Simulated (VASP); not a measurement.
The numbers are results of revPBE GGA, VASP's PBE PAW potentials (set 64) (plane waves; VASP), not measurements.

A VASP calculation is set up with these files.

**POSCAR**
```
SnSe2
1.0
  1.9711577320  -3.4141455699   0.0000000000
  1.9711577320   3.4141455699   0.0000000000
  0.0000000000   0.0000000000   9.0800292589
Sn Se
1 2
Cart
  0.0000000000   0.0000000000   0.0000000000
  1.9711577320   1.1380507994   1.6112399328
  1.9711577320  -1.1380507994   7.4687893261
```

### INCAR
```
# general
SYSTEM  = SnSe2
PREC    = Accurate
ENCUT   = 520
LREAL   = .FALSE.   # projection in real space or not
LASPH   = .TRUE.   # aspherical one-centre terms

# electronic loop
EDIFF   = 1E-7   # SCF stop (eV)
NELM    = 100
ALGO    = Normal   # blocked Davidson
LMAXMIX = 4   # l cut-off of mixed one-centre charges

# smearing
ISMEAR  = 0
SIGMA   = 0.05   # width (eV)

# functional
GGA     = RE

# ions
IBRION  = 2   # conjugate gradients
NSW     = 30   # most ionic steps
ISIF    = 4
EDIFFG  = -0.01   # ionic stop

# output
LWAVE   = .FALSE.
LCHARG  = .FALSE.
```

**KPOINTS**
```
Regular mesh
0
gamma
  7 7 3
0 0 0
```

POTCAR, in this order: Sn_d Se (PBE.64 set). Program: vasp_std.

The cell is bulk 1T SnSe2 with its layers much too far apart (c starts at 9.08 Å, against 6.14 Å in the structure it was built from), as revPBE without a dispersion correction hardly binds them. The volume is held fixed.

**Question.** Estimate the energy per atom (σ→0).

**Answer.** 
- energy per atom (σ→0): -3.693 eV/atom

**OSZICAR**
```
...
DAV:   2    -0.110781868353E+02   -0.76339E-04   -0.11831E-03   869   0.262E-01    0.245E-02
DAV:   3    -0.110781734413E+02    0.13394E-04   -0.29004E-05   770   0.535E-02    0.159E-02
DAV:   4    -0.110781692037E+02    0.42376E-05   -0.16340E-05   848   0.395E-02    0.495E-03
DAV:   5    -0.110781687859E+02    0.41776E-06   -0.35810E-06   981   0.153E-02    0.226E-03
DAV:   6    -0.110781685201E+02    0.26582E-06   -0.30166E-07   899   0.537E-03    0.113E-03
DAV:   7    -0.110781680684E+02    0.45170E-06   -0.26361E-07   745   0.320E-03    0.309E-04
DAV:   8    -0.110781679811E+02    0.87317E-07   -0.67669E-08   741   0.172E-03
   7 F= -.11078168E+02 E0= -.11078168E+02  d E =-.973490E-04
```

The cell is a layered bulk crystal, built from a generated structure.
